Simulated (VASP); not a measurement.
```yaml
crystal:
  lattice:
    - [3.88808, 0.00000, 0.00000]
    - [-1.94404, 3.36718, 0.00000]
    - [0.00000, 0.00000, 4.71774]
  atoms:
    - { symbol: Zr, position: [0.33333, 0.66667, 0.94217] }
    - { symbol: Zr, position: [0.66667, 0.33333, 0.44217] }
    - { symbol: C, position: [0.33333, 0.66667, 0.43283] }
    - { symbol: C, position: [0.66667, 0.33333, 0.93283] }
```

All values below come from PBE GGA, VASP's PBE PAW potentials (set 64) (plane waves; VASP). Settings: 520 eV cut-off, 10×10×7 Γ-centred mesh, tetrahedra with Blöchl corrections, potentials Zr_sv C.

The cores are frozen, which limits the accuracy of field gradients.

**Question.** Give the principal components of the electric field gradient (V/Å²) and the asymmetry η at each nucleus.

**Answer.** 
```json
[
 {"atom": "Zr1", "Vxx": "40.0", "Vyy": "40.0", "Vzz": "-79.9", "η": "0.00"},
 {"atom": "Zr2", "Vxx": "40.0", "Vyy": "40.0", "Vzz": "-79.9", "η": "0.00"},
 {"atom": "C3", "Vxx": "1.5", "Vyy": "1.5", "Vzz": "-3.1", "η": "0.00"},
 {"atom": "C4", "Vxx": "1.5", "Vyy": "1.5", "Vzz": "-3.1", "η": "0.00"}
]
```

The structure was generated: ZrC was put into the wurtzite type (P6_3mc), which need not be its known phase. It was relaxed first, which changed the volume by -37 % and took it out of the wurtzite type: Zr and C now lie in nearly flat shared layers, each atom with three neighbours in its layer and one above and one below. The field gradients belong to this collapsed, hypothetical structure, not to tetrahedral wurtzite or to rock-salt ZrC.
